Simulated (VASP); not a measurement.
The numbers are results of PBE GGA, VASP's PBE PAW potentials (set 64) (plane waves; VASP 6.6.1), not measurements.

VASP ran on this input.

### INCAR
```
SYSTEM = LiH
PREC = Accurate; ENCUT = 520; LREAL = F
LASPH = T; KSPACING = 0.25; KGAMMA = T
EDIFF = 1E-6; NELM = 100; ALGO = Normal
ISMEAR = 0; SIGMA = 0.05
GGA = PE
ISIF = 2
LWAVE = F; LCHARG = F
```

POSCAR:
```
LiH
2.8849960
  0.0000000000   0.7071066996   0.7071066996
  0.7071066996   0.0000000000   0.7071066996
  0.7071066996   0.7071066996   0.0000000000
Li H
1 1
Cartesian
  0.0000000000   0.0000000000   0.0000000000
  0.7071066996   0.7071066996   0.7071066996
```

POTCAR, in this order: Li_sv H (PBE.64 set). Program: vasp_std.

The resulting files:

**OUTCAR**
```
 ion  position               nearest neighbor table
   1  0.000  0.000  0.000-
   2  0.500  0.500  0.500-
  LATTYP: Found a face centered cubic cell.
 ALAT       =     4.0800000000
 Subroutine PRICEL returns:
 Original cell was already a primitive cell.
 Subroutine GETGRP returns: Found 48 space group operations
The static configuration has the point symmetry O_h .
The dynamic configuration has the point symmetry O_h .
 Subroutine INISYM returns: Found 48 space group operations
 Subroutine IBZKPT returns following result:
 Found     56 irreducible k-points:

 Following reciprocal coordinates:
            Coordinates               Weight
  0.000000  0.000000  0.000000      1.000000
  0.090909  0.000000  0.000000      8.000000
  0.181818  0.000000  0.000000      8.000000
  0.272727  0.000000  0.000000      8.000000
  0.363636  0.000000  0.000000      8.000000
  0.454545  0.000000  0.000000      8.000000
  0.090909  0.090909  0.000000      6.000000
  0.181818  0.090909  0.000000     24.000000
  0.272727  0.090909  0.000000     24.000000
  0.363636  0.090909  0.000000     24.000000
  0.454545  0.090909  0.000000     24.000000
 -0.454545  0.090909  0.000000     24.000000
 -0.363636  0.090909  0.000000     24.000000
 -0.272727  0.090909  0.000000     24.000000
 -0.181818  0.090909  0.000000     24.000000
 -0.090909  0.090909  0.000000     12.000000
  0.181818  0.181818  0.000000      6.000000
  0.272727  0.181818  0.000000     24.000000
  0.363636  0.181818  0.000000     24.000000
  0.454545  0.181818  0.000000     24.000000
 -0.454545  0.181818  0.000000     24.000000
 -0.363636  0.181818  0.000000     24.000000
 -0.272727  0.181818  0.000000     24.000000
 -0.181818  0.181818  0.000000     12.000000
...
```

File OSZICAR:
```
       N       E                     dE             d eps       ncg     rms          rms(c)
DAV:   1    -0.167986914145E+01   -0.16799E+01   -0.15706E+03   678   0.628E+02
DAV:   2    -0.627170614721E+01   -0.45918E+01   -0.45536E+01  1014   0.670E+01
DAV:   3    -0.636063956069E+01   -0.88933E-01   -0.88933E-01   792   0.821E+00
DAV:   4    -0.636172507969E+01   -0.10855E-02   -0.10855E-02   906   0.783E-01
DAV:   5    -0.636172815538E+01   -0.30757E-05   -0.30757E-05   846   0.415E-02    0.285E+00
DAV:   6    -0.617952956852E+01    0.18220E+00   -0.15951E-01   750   0.179E+00    0.142E+00
DAV:   7    -0.611994067557E+01    0.59589E-01   -0.20825E-01   858   0.229E+00    0.224E-01
DAV:   8    -0.612193625680E+01   -0.19956E-02   -0.56603E-03   792   0.662E-01    0.458E-02
DAV:   9    -0.612188523191E+01    0.51025E-04   -0.28145E-04   972   0.949E-02    0.106E-02
DAV:  10    -0.612188189098E+01    0.33409E-05   -0.77372E-06   762   0.252E-02    0.281E-03
DAV:  11    -0.612188101704E+01    0.87394E-06   -0.44344E-07   498   0.574E-03
   1 F= -.61218810E+01 E0= -.61218810E+01  d E =-.141413E-10
```

File OUTCAR:
```
------------------------ aborting loop because EDIFF is reached ----------------------------------------
  FORCE on cell =-STRESS in cart. coord.  units (eV):
  Direction    XX          YY          ZZ          XY          YZ          ZX
  --------------------------------------------------------------------------------------
  Total       -0.2131252     -0.2131252     -0.2131252      0.0000000      0.0000000     -0.0000000
  in kB      -20.1105904    -20.1105904    -20.1105904      0.0000000      0.0000000     -0.0000000
  external PRESSURE =     -20.1105904 kB  Pullay stress =       0.0000000 kB
  volume of cell :       16.98
      direct lattice vectors                 reciprocal lattice vectors
     0.000000000  2.040000000  2.040000000    -0.245098039  0.245098039  0.245098039
     2.040000000  0.000000000  2.040000000     0.245098039 -0.245098039  0.245098039
     2.040000000  2.040000000  0.000000000     0.245098039  0.245098039 -0.245098039
  FREE ENERGIE OF THE ION-ELECTRON SYSTEM (eV)
  ---------------------------------------------------
  free  energy   TOTEN  =        -6.1218810170 eV

  energy  without entropy=       -6.1218810170  energy(sigma->0) =       -6.12188102
```
(Selected blocks of OUTCAR.)

**OUTCAR**
```
 val. band max:       -0.1888092882   @ k =  -0.4545   0.4545   0.0000

 cond. band min:       3.0124107283   @ k =  -0.4545   0.4545   0.0000


 Fermi energy:         0.0155497493

 k-point     1 :       0.0000    0.0000    0.0000
  band No.  band energies     occupation
      1     -44.4952      2.00000
      2      -5.3822      2.00000
      3      15.2646      0.00000
      4      17.2077      0.00000
      5      17.2077      0.00000
      6      17.2077      0.00000

 k-point     2 :       0.0909    0.0000    0.0000
  band No.  band energies     occupation
      1     -44.4922      2.00000
      2      -5.2393      2.00000
      3      14.1623      0.00000
      4      16.3199      0.00000
      5      16.8932      0.00000
      6      16.8932      0.00000

 k-point     3 :       0.1818    0.0000    0.0000
  band No.  band energies     occupation
      1     -44.4842      2.00000
      2      -4.8179      2.00000
      3      11.4519      0.00000
      4      15.1499      0.00000
      5      16.3385      0.00000
      6      16.3386      0.00000

 k-point     4 :       0.2727    0.0000    0.0000
  band No.  band energies     occupation
      1     -44.4736      2.00000
      2      -4.1543      2.00000
      3       8.6119      0.00000
      4      14.1806      0.00000
      5      15.9426      0.00000
      6      15.9426      0.00000

 k-point     5 :       0.3636    0.0000    0.0000
  band No.  band energies     occupation
      1     -44.4639      2.00000
      2      -3.3595      2.00000
      3       6.2688      0.00000
      4      13.4765      0.00000
      5      15.8091      0.00000
      6      15.8091      0.00000

 k-point     6 :       0.4545    0.0000    0.0000
  band No.  band energies     occupation
      1     -44.4581      2.00000
      2      -2.7286      2.00000
      3       4.8448      0.00000
      4      13.1080      0.00000
      5      15.8568      0.00000
      6      15.8568      0.00000
...
```

The compound is LiH in the rock salt structure. The cell was not relaxed at this level. The band edges in the log are the extremes on this k-mesh only: it has an odd number of divisions and so misses the X point (0.5, 0.5, 0), where the direct gap of LiH lies, and the gap read from them is too wide for this level. The run is one of a series of settings (KGAMMA = .TRUE., KSPACING = 0.25, KPOINTS file removed against the base run), some of them coarse on purpose.
